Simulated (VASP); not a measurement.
Calculation: r2SCAN meta-GGA, VASP's PBE PAW potentials (set 64) (plane waves; VASP).

VASP input:

**INCAR**
```
# general
SYSTEM  = Ag
PREC    = Accurate
ENCUT   = 480   # plane-wave cut-off (eV)
LREAL   = .FALSE.
LASPH   = .TRUE.   # aspherical one-centre terms

# electronic loop
EDIFF   = 1E-6
NELM    = 100   # most electronic steps
ALGO    = Normal
LMAXMIX = 4
LMIXTAU = .TRUE.

# smearing
ISMEAR  = 1
SIGMA   = 0.1   # width (eV)

# functional
METAGGA = R2SCAN

# ions
IBRION  = 2
NSW     = 60   # most ionic steps
ISIF    = 3   # ions, shape and volume
EDIFFG  = -0.01

# output
LWAVE   = .FALSE.
LCHARG  = .FALSE.
```

**KPOINTS**
```
Automatic mesh
0
Gamma
14 14 14
0 0 0
```

POSCAR:
```
Ag
1.0
  0.0000000000   2.0450000000   2.0450000000
  2.0450000000   0.0000000000   2.0450000000
  2.0450000000   2.0450000000   0.0000000000
Ag
1
Direct
  0.0000000000   0.0000000000   0.0000000000
```

POTCAR, in this order: Ag (PBE.64 set). Program: vasp_std.

The resulting files:

**OUTCAR**
```
 ion  position               nearest neighbor table
   1  0.000  0.000  0.000-
  LATTYP: Found a face centered cubic cell.
 ALAT       =     4.0900000000
 Subroutine PRICEL returns:
 Original cell was already a primitive cell.
 Subroutine GETGRP returns: Found 48 space group operations
The static configuration has the point symmetry O_h .
The dynamic configuration has the point symmetry O_h .
 Subroutine INISYM returns: Found 48 space group operations
 Subroutine IBZKPT returns following result:
 Found    104 irreducible k-points:

 Following reciprocal coordinates:
            Coordinates               Weight
  0.000000  0.000000  0.000000      1.000000
  0.071429  0.000000  0.000000      8.000000
  0.142857  0.000000  0.000000      8.000000
  0.214286  0.000000  0.000000      8.000000
  0.285714  0.000000  0.000000      8.000000
  0.357143  0.000000  0.000000      8.000000
  0.428571  0.000000  0.000000      8.000000
  0.500000  0.000000  0.000000      4.000000
  0.071429  0.071429  0.000000      6.000000
  0.142857  0.071429  0.000000     24.000000
  0.214286  0.071429  0.000000     24.000000
  0.285714  0.071429  0.000000     24.000000
  0.357143  0.071429  0.000000     24.000000
  0.428571  0.071429  0.000000     24.000000
  0.500000  0.071429  0.000000     24.000000
 -0.428571  0.071429  0.000000     24.000000
 -0.357143  0.071429  0.000000     24.000000
 -0.285714  0.071429  0.000000     24.000000
 -0.214286  0.071429  0.000000     24.000000
 -0.142857  0.071429  0.000000     24.000000
 -0.071429  0.071429  0.000000     12.000000
  0.142857  0.142857  0.000000      6.000000
  0.214286  0.142857  0.000000     24.000000
  0.285714  0.142857  0.000000     24.000000
  0.357143  0.142857  0.000000     24.000000
...
```

**OSZICAR**
```
       N       E                     dE             d eps       ncg     rms          rms(c)
DAV:   1     0.236595546836E+02    0.23660E+02   -0.56308E+03  1904   0.107E+03
DAV:   2    -0.244323930199E+02   -0.48092E+02   -0.45976E+02  1928   0.210E+02
DAV:   3    -0.248184634209E+02   -0.38607E+00   -0.38599E+00  2293   0.232E+01
DAV:   4    -0.248196713858E+02   -0.12080E-02   -0.12079E-02  2151   0.110E+00
DAV:   5    -0.248196852192E+02   -0.13833E-04   -0.13833E-04  2127   0.100E-01    0.602E+00
DAV:   6    -0.211920547324E+02    0.36276E+01   -0.78216E+00  1880   0.323E+01    0.502E+00
DAV:   7    -0.213478007674E+02   -0.15575E+00   -0.52547E-01  1879   0.727E+00    0.248E+00
DAV:   8    -0.213383638789E+02    0.94369E-02   -0.32354E-02  1877   0.170E+00    0.135E-01
DAV:   9    -0.213530891204E+02   -0.14725E-01   -0.30045E-02  1920   0.140E+00    0.172E-01
DAV:  10    -0.213529171810E+02    0.17194E-03   -0.17532E-03  1905   0.525E-01    0.670E-02
DAV:  11    -0.213560934759E+02   -0.31763E-02   -0.53263E-03  1905   0.618E-01    0.659E-02
DAV:  12    -0.213558624452E+02    0.23103E-03   -0.23154E-04  2052   0.163E-01    0.529E-02
DAV:  13    -0.213559726773E+02   -0.11023E-03   -0.15975E-04  1933   0.136E-01    0.247E-02
DAV:  14    -0.213560331308E+02   -0.60453E-04   -0.12046E-04  1936   0.925E-02    0.591E-03
DAV:  15    -0.213560325592E+02    0.57158E-06   -0.47059E-06  1936   0.252E-02
   1 F= -.21356033E+02 E0= -.21355808E+02  d E =-.213560E+02
       N       E                     dE             d eps       ncg     rms          rms(c)
DAV:   1    -0.214189067709E+02   -0.62874E-01   -0.11993E+00  1901   0.137E+01    0.166E+00
DAV:   2    -0.213525394269E+02    0.66367E-01   -0.29647E-01  1898   0.574E+00    0.489E-01
DAV:   3    -0.213562532633E+02   -0.37138E-02   -0.40325E-03  1876   0.647E-01    0.377E-01
DAV:   4    -0.213536387815E+02    0.26145E-02   -0.14500E-02  1912   0.104E+00    0.168E-01
DAV:   5    -0.213564581560E+02   -0.28194E-02   -0.58952E-03  1910   0.758E-01    0.179E-02
DAV:   6    -0.213565123394E+02   -0.54183E-04   -0.19338E-04  1924   0.146E-01    0.113E-02
DAV:   7    -0.213565346538E+02   -0.22314E-04   -0.46232E-05  1913   0.850E-02    0.285E-03
DAV:   8    -0.213565402023E+02   -0.55485E-05   -0.10868E-05  1925   0.416E-02    0.188E-03
DAV:   9    -0.213565415944E+02   -0.13921E-05   -0.10928E-06  1875   0.143E-02    0.663E-04
DAV:  10    -0.213565417768E+02   -0.18244E-06   -0.96573E-08   945   0.355E-03
   2 F= -.21356542E+02 E0= -.21356298E+02  d E =-.509218E-03
       N       E                     dE             d eps       ncg     rms          rms(c)
DAV:   1    -0.213668200262E+02   -0.10278E-01   -0.18691E-01  1902   0.537E+00    0.653E-01
DAV:   2    -0.213563297602E+02    0.10490E-01   -0.51084E-02  1903   0.237E+00    0.184E-01
DAV:   3    -0.213568019127E+02   -0.47215E-03   -0.57112E-04  1873   0.232E-01    0.135E-01
DAV:   4    -0.213565442160E+02    0.25770E-03   -0.20100E-03  1920   0.382E-01    0.624E-02
DAV:   5    -0.213568607891E+02   -0.31657E-03   -0.77192E-04  1910   0.274E-01    0.818E-03
DAV:   6    -0.213568722800E+02   -0.11491E-04   -0.27422E-05  1920   0.561E-02    0.503E-03
DAV:   7    -0.213568741807E+02   -0.19007E-05   -0.30668E-06  1906   0.220E-02    0.110E-03
DAV:   8    -0.213568742065E+02   -0.25750E-07   -0.34240E-07   949   0.776E-03
   3 F= -.21356874E+02 E0= -.21356629E+02  d E =-.841647E-03
```

**OUTCAR**
```
------------------------ aborting loop because EDIFF is reached ----------------------------------------
  FORCE on cell =-STRESS in cart. coord.  units (eV):
  Direction    XX          YY          ZZ          XY          YZ          ZX
  --------------------------------------------------------------------------------------
  Total        0.0048838      0.0048838      0.0048838     -0.0000000      0.0000000     -0.0000000
  in kB        0.4518881      0.4518881      0.4518881     -0.0000000      0.0000000     -0.0000000
  external PRESSURE =       0.4518881 kB  Pullay stress =       0.0000000 kB
  volume of cell :       17.32
      direct lattice vectors                 reciprocal lattice vectors
    -0.000000000  2.053375425  2.053375425    -0.243501502  0.243501502  0.243501502
     2.053375425 -0.000000000  2.053375425     0.243501502 -0.243501502  0.243501502
     2.053375425  2.053375425  0.000000000     0.243501502  0.243501502 -0.243501502
 POSITION                                       TOTAL-FORCE (eV/Angst)
 -----------------------------------------------------------------------------------
      0.00000     -0.00000      0.00000        -0.000000     -0.000000     -0.000000
 -----------------------------------------------------------------------------------
    total drift:                               -0.000000      0.000000      0.000000
  FREE ENERGIE OF THE ION-ELECTRON SYSTEM (eV)
  ---------------------------------------------------
  free  energy   TOTEN  =       -21.3568742065 eV

  energy  without entropy=      -21.3561399018  energy(sigma->0) =      -21.35662944

 reached required accuracy - stopping structural energy minimisation
```
(Selected blocks of OUTCAR.)

File CONTCAR:
```
Ag
   1.00000000000000
    -0.0000000000000000    2.0533754250744569    2.0533754250744569
     2.0533754250744569   -0.0000000000000000    2.0533754250744569
     2.0533754250744569    2.0533754250744569    0.0000000000000000
  Ag
     1
Direct
     0.0000000000000000    0.0000000000000000    0.0000000000000000
```

### OUTCAR
```
 val. band max:        7.9499323244   @ k =   0.4286   0.3571   0.0000

 cond. band min:       8.1924642308   @ k =   0.5000   0.2143   0.0714


 Fermi energy:         8.1755281838

 k-point     1 :       0.0000    0.0000    0.0000
  band No.  band energies     occupation
      1       0.3774      2.00000
      2       3.1371      2.00000
      3       3.1371      2.00000
      4       3.1371      2.00000
      5       4.1536      2.00000
      6       4.1536      2.00000
      7      24.8351      0.00000
      8      28.4673      0.00000
      9      28.4673      0.00000

 k-point     2 :       0.0714    0.0000    0.0000
  band No.  band energies     occupation
      1       0.5396      2.00000
      2       3.1022      2.00000
      3       3.1808      2.00000
      4       3.1808      2.00000
      5       4.1376      2.00000
      6       4.1376      2.00000
      7      24.8299      0.00000
      8      27.1511      0.00000
      9      28.5169      0.00000

 k-point     3 :       0.1429    0.0000    0.0000
  band No.  band energies     occupation
      1       0.9891      2.00000
      2       3.0466      2.00000
      3       3.2808      2.00000
      4       3.2808      2.00000
      5       4.1202      2.00000
      6       4.1202      2.00000
      7      23.7391      0.00000
      8      25.8242      0.00000
      9      28.6048      0.00000

 k-point     4 :       0.2143    0.0000    0.0000
  band No.  band energies     occupation
      1       1.5318      2.00000
      2       3.1926      2.00000
      3       3.3433      2.00000
      4       3.3433      2.00000
      5       4.1915      2.00000
      6       4.1915      2.00000
      7      21.0768      0.00000
      8      25.6129      0.00000
      9      28.5491      0.00000

 k-point     5 :       0.2857    0.0000    0.0000
  band No.  band energies     occupation
      1       1.7587      2.00000
      2       3.3030      2.00000
      3       3.3030      2.00000
...
```

The compound is Ag in the fcc structure. This run relaxes it. Ag is a metal: the "val. band max" and "cond. band min" lines give levels on the k-mesh below and above the Fermi energy, not the edges of a real gap. Symmetry was kept, so distortions that lower it aren't found.
